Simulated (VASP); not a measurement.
Consider the following.

```yaml
crystal:
  lattice:
    - [1.51474, -2.71368, 0.00000]
    - [1.51474, 2.71368, 0.00000]
    - [0.00000, 0.00000, 5.19460]
  atoms:
    - { symbol: Si, position: [0.66667, 0.33333, 0.50000] }
    - { symbol: Si, position: [0.33333, 0.66667, 0.00000] }
    - { symbol: C, position: [0.66667, 0.33333, 0.87500] }
    - { symbol: C, position: [0.36526, 0.69860, 0.37500] }
```

The numbers are results of PBE GGA, VASP's PBE PAW potentials (set 64) (plane waves; VASP), not measurements. Numerical set-up: 520 eV cut-off, 8×8×4 Γ-centred mesh, Gaussian smearing of 0.050 eV, potentials Si C.

Give the stress tensor in GPa (positive for a compressed cell).

```
 10.13    3.59    2.31
  3.59   -5.64    0.55
  2.31    0.55  -11.83
```
The pressure is its mean diagonal, -2.45 GPa.

The compound is SiC in the wurtzite structure, the rare 2H polytype. The cell was not relaxed at this level, atoms are displaced from their ideal sites.
